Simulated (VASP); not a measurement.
# Ge4I (C2/m) in VASP: reference runs

How does Ge4I come out in PBE? The cell is run as given.

Everything below comes from runs of VASP 6.6.1. Logs are shortened: lines on timing, memory, paths and dates and some standing lists are left out, and cuts for length are marked.

**1. Starting point**

Symmetry: C2/m, No. 12, monoclinic system. The conventional cell has a = 5.583 Å, b = 3.409 Å, c = 13.311 Å, α = 90.00°, β = 91.89°, γ = 90.00°. Ge (site symmetry m) is surrounded by 9 Ge at 3.20 to 3.41 Å and 3 I at 3.30 to 3.63 Å. Around Ge (site symmetry m) lie 12 Ge at 3.13 to 3.43 Å. I (site symmetry 2/m) has 6 I at 3.27 to 3.41 Å and 6 Ge at 3.30 to 3.63 Å as nearest neighbours.

The cell was built by a generator and needn't be a form met in nature.

**2. Single point, PBE**

File INCAR:

```
PREC = Accurate
ENCUT = 520
EDIFF = 1E-7
ISMEAR = -1
SIGMA = 0.05
LREAL = F
LASPH = T
NELM = 100
ALGO = Normal
ISIF = 2
LWAVE = F
LCHARG = F
GGA = PE
NBANDS = 40
```

File KPOINTS:

```
regular mesh
0
Gamma
  9 9 2
```

File POSCAR:

```
Ge4I
1.0
    2.7916241300     -1.7044635600      0.0000000000
    2.7916241300      1.7044635600      0.0000000000
   -0.4399820000      0.0000000000     13.3041643900
Ge I
4 1
Direct
    0.5664407000      0.5664407000      0.7907624200
    0.2110909700      0.2110909700      0.5967549100
    0.7889090300      0.7889090300      0.4032450900
    0.4335593000      0.4335593000      0.2092375800
    0.0000000000      0.0000000000      0.0000000000
```

Potentials or basis: VASP PAW PBE potentials, release 64 (Ge_d, I).

Run with:

```bash
$ cat potpaw_PBE.64/Ge_d/POTCAR potpaw_PBE.64/I/POTCAR > POTCAR
$ mpirun -np 1 vasp_std > vasp.out
```

OUTCAR:

```text
PREC = Accurate
   ENCUT = 520
   EDIFF = 1E-7
   ISMEAR = -1
   LREAL = F
   LASPH = T
   NELM = 100
   ISIF = 2
   GGA = PE

 ion  position               nearest neighbor table
   1  0.566  0.566  0.791-
   2  0.211  0.211  0.597-
   3  0.789  0.789  0.403-
   4  0.434  0.434  0.209-
   5  0.000  0.000  0.000-

  LATTYP: Found a base centered monoclinic cell.
 ALAT       =     5.5832482600
 B/A-ratio  =     0.6105634142
 C/A-ratio  =     2.3841744275
 COS(beta)  =    -0.0330529286

  Lattice vectors:

 A1 = (   2.7916241300,  -1.7044635600,   0.0000000000)
 A2 = (   2.7916241300,   1.7044635600,   0.0000000000)
 A3 = (  -0.4399820000,   0.0000000000,  13.3041643900)

Analysis of symmetry for initial positions (statically):
=====================================================================
 Subroutine PRICEL returns:
 Original cell was already a primitive cell.

 Routine SETGRP: Setting up the symmetry group for a
 base centered monoclinic supercell.

 Subroutine GETGRP returns: Found  4 space group operations
 (whereof  4 operations were pure point group operations)
 out of a pool of  4 trial point group operations.

The static configuration has the point symmetry C_2h.

Analysis of symmetry for dynamics (positions and initial velocities):
=====================================================================
 Subroutine PRICEL returns:
 Original cell was already a primitive cell.

 Routine SETGRP: Setting up the symmetry group for a
 base centered monoclinic supercell.

 Subroutine GETGRP returns: Found  4 space group operations
 (whereof  4 operations were pure point group operations)
 out of a pool of  4 trial point group operations.

The dynamic configuration has the point symmetry C_2h.

 Subroutine INISYM returns: Found  4 space group operations
 (whereof  4 operations are pure point group operations),
 and found     1 'primitive' translations

----------------------------------------------------------------------------------------

                                     Primitive cell

  volume of cell :     126.6083

  direct lattice vectors                    reciprocal lattice vectors
[... 88 lines left out ...]
   LNONCOLLINEAR =      F non collinear calculations
   LSORBIT =      F    spin-orbit coupling
   LASPH  =      T    aspherical Exc in radial PAW
   ENCUT  =  520.0 eV  38.22 Ry    6.18 a.u.   6.08  6.08 24.75*2*pi/ulx,y,z
   NELM   =    100;   NELMIN=  2; NELMDL= -5     # of ELM steps
   EDIFF  = 0.1E-06   stopping-criterion for ELM
   LREAL  =      F    real-space projection
   EDIFFG = 0.1E-05   stopping-criterion for IOM
   NSW    =      0    number of steps for IOM
   IBRION =     -1    ionic relax: 0-MD 1-quasi-New 2-CG
   NFREE  =      0    steps in history (QN), initial steepest desc. (CG)
   ISIF   =      2    stress and relaxation
   ISYM   =      2    0-nonsym 1-usesym 2-fastsym
   POTIM  = 0.5000    time-step for ionic-motion
   TEBEG  =    0.0;   TEEND  =   0.0 temperature during run
   PSTRESS=    0.0 pullay stress
   NELECT =      63.0000    total number of electrons
   NUPDOWN=      -1.0000    fix difference up-down
   EMIN   =  10.00;   EMAX   =-10.00  energy-range for DOS
   EFERMI =   0.00;   METHOD = LEGACY
   ISMEAR =    -1;   SIGMA  =   0.05  broadening in eV -4-tet -1-fermi 0-gaus
   EFERMI_NEDOS =   21; number of points for ismear=-14 and -15
   IALGO  =     38    algorithm
   IMIX   =      4    mixing-type and parameters
     AMIX     =   0.40;   BMIX     =  1.00
     AMIX_MAG =   1.60;   BMIX_MAG =  1.00
  volume/ion in A,a.u.               =      25.32       170.88
  Fermi-wavevector in a.u.,A,eV,Ry     =   1.297282  2.451507 22.897783  1.682940
  Thomas-Fermi vector in A             =   2.428684
   LORBIT       =      0    0 simple, 1 ext, 2 COOP (PROOUT), +10 PAW based schemes
   GGA     = PE    functional components
   LHFCALC =     F    Hartree Fock is set to
   AEXX    =    0.0000 exact exchange contribution
   IVDW    =     0    specifies the selected vdW correction
   LEPSILON=     F    determine dielectric tensor
   LRPA    =     F    only Hartree local field effects (RPA)
 non-spin polarized calculation
  energy-cutoff  :      520.00
  volume of cell :      126.61
 maximum number of plane-waves:      3456
   NGX = 13   NGY = 13   NGZ = 49

 number of electron      63.0000009 magnetization

 Free energy of the ion-electron system (eV)
  ---------------------------------------------------
  ext. energy  EPLUGINS =         0.00000000
  ---------------------------------------------------
  free energy    TOTEN  =       -16.91819134 eV

  energy without entropy =      -16.88657854  energy(sigma->0) =      -16.90238494

 E-fermi :   5.1067     XC(G=0): -10.0424

 val. band max:        5.1028446551   @ k =   0.3333   0.0000  -0.0000
 cond. band min:       5.1078022523   @ k =   0.4444   0.3333  -0.0000
 fundamental gap:      0.0049575972
 Fermi energy:         5.1066563009

 k-point     1 :       0.0000    0.0000    0.0000
  band No.  band energies     occupation
      1     -19.7651      2.00000
      2     -19.7649      2.00000
      3     -19.7433      2.00000
      4     -19.7433      2.00000
      5     -19.7385      2.00000
      6     -19.7385      2.00000
[... 1021 lines left out ...]
     39       9.2106      0.00000
     40       9.2432      0.00000

 [... further k-points ...]

------------------------ aborting loop because EDIFF is reached ----------------------------------------

  FORCE on cell =-STRESS in cart. coord.  units (eV):
  Direction    XX          YY          ZZ          XY          YZ          ZX
  --------------------------------------------------------------------------------------
  -------------------------------------------------------------------------------------
  Total       -1.9594012     -3.1748989     -4.0123084      0.0000000      0.0000000      0.0999297
  in kB      -24.7954331    -40.1770657    -50.7741460      0.0000000      0.0000000      1.2645706
  external PRESSURE =     -38.5822149 kB  Pullay stress =       0.0000000 kB

 VOLUME and BASIS-vectors are now :
 -----------------------------------------------------------------------------
  energy-cutoff  :      520.00
  volume of cell :      126.61
      direct lattice vectors                 reciprocal lattice vectors
     2.791624130 -1.704463560  0.000000000     0.179107207 -0.293347427  0.005923254
     2.791624130  1.704463560  0.000000000     0.179107207  0.293347427  0.005923254
    -0.439982000  0.000000000 13.304164390     0.000000000  0.000000000  0.075164435

 POSITION                                       TOTAL-FORCE (eV/Angst)
 -----------------------------------------------------------------------------------
      2.81466      0.00000     10.52043        -0.038684      0.000000     -0.663865
      0.91601      0.00000      7.93933        -0.036715      0.000000      0.185713
      4.22725      0.00000      5.36484         0.036715      0.000000     -0.185713
      2.32861      0.00000      2.78373         0.038684      0.000000      0.663865
      0.00000      0.00000      0.00000        -0.000000     -0.000000      0.000000
 -----------------------------------------------------------------------------------
    total drift:                               -0.000000     -0.000000     -0.000000

  FREE ENERGIE OF THE ION-ELECTRON SYSTEM (eV)
  ---------------------------------------------------
  free  energy   TOTEN  =       -16.9181913405 eV

  energy  without entropy=      -16.8865785434  energy(sigma->0) =      -16.90238494
```

OSZICAR:

```text
N       E                     dE             d eps       ncg     rms          rms(c)
DAV:   1     0.627779636655E+03    0.62778E+03   -0.29990E+04  4848   0.377E+03
DAV:   2     0.964423644272E+02   -0.53134E+03   -0.51087E+03  4000   0.941E+02
DAV:   3    -0.100266773733E+02   -0.10647E+03   -0.10358E+03  4712   0.214E+02
DAV:   4    -0.168282867143E+02   -0.68016E+01   -0.67543E+01  4632   0.602E+01
DAV:   5    -0.170090557108E+02   -0.18077E+00   -0.18073E+00  4312   0.114E+01    0.673E+00
DAV:   6    -0.170194773863E+02   -0.10422E-01   -0.83749E-01  6312   0.872E+00    0.455E+00
DAV:   7    -0.169767870991E+02    0.42690E-01   -0.69608E-01  4592   0.372E+00    0.294E+00
DAV:   8    -0.169168011325E+02    0.59986E-01   -0.17346E-01  5584   0.427E+00    0.288E-01
DAV:   9    -0.169185246796E+02   -0.17235E-02   -0.29531E-02  4224   0.114E+00    0.288E-01
DAV:  10    -0.169182957159E+02    0.22896E-03   -0.12623E-03  5352   0.327E-01    0.247E-01
DAV:  11    -0.169181942012E+02    0.10151E-03   -0.50757E-04  4904   0.261E-01    0.114E-01
DAV:  12    -0.169182003663E+02   -0.61651E-05   -0.59717E-05  4168   0.588E-02    0.722E-02
DAV:  13    -0.169181935963E+02    0.67699E-05   -0.18930E-05  5056   0.482E-02    0.385E-02
DAV:  14    -0.169181914753E+02    0.21210E-05   -0.92552E-06  4800   0.284E-02    0.153E-02
DAV:  15    -0.169181911447E+02    0.33064E-06   -0.21737E-06  4520   0.102E-02    0.215E-03
DAV:  16    -0.169181912879E+02   -0.14324E-06   -0.25473E-07  3312   0.432E-03    0.178E-03
DAV:  17    -0.169181913405E+02   -0.52580E-07   -0.30671E-08  2072   0.148E-03
   1 F= -.16918191E+02 E0= -.16902385E+02  d E =-.316128E-01
```

It took 3.6 min on 1 thread of Intel Xeon Platinum 8259CL at 2.50GHz (Skylake/Cascade Lake), shared host; peak memory 0.35 GiB.

Results:

- Free energy: -16.9182 eV
- Pressure: -3.9 GPa
- Largest force: 0.665 eV/Å
- Band gap on the k mesh: none (metal or under the smearing width)

Forces on the atoms (eV/Å):
```
Ge  -0.039  0.000 -0.664
Ge  -0.037  0.000  0.186
Ge   0.037  0.000 -0.186
Ge   0.039  0.000  0.664
I    0.000  0.000  0.000
```

Caveat: an odd number of electrons without spin polarisation forces a metal; a magnetic or distorted state may lie lower. The run has no spin-orbit coupling, so splittings on I are missing.
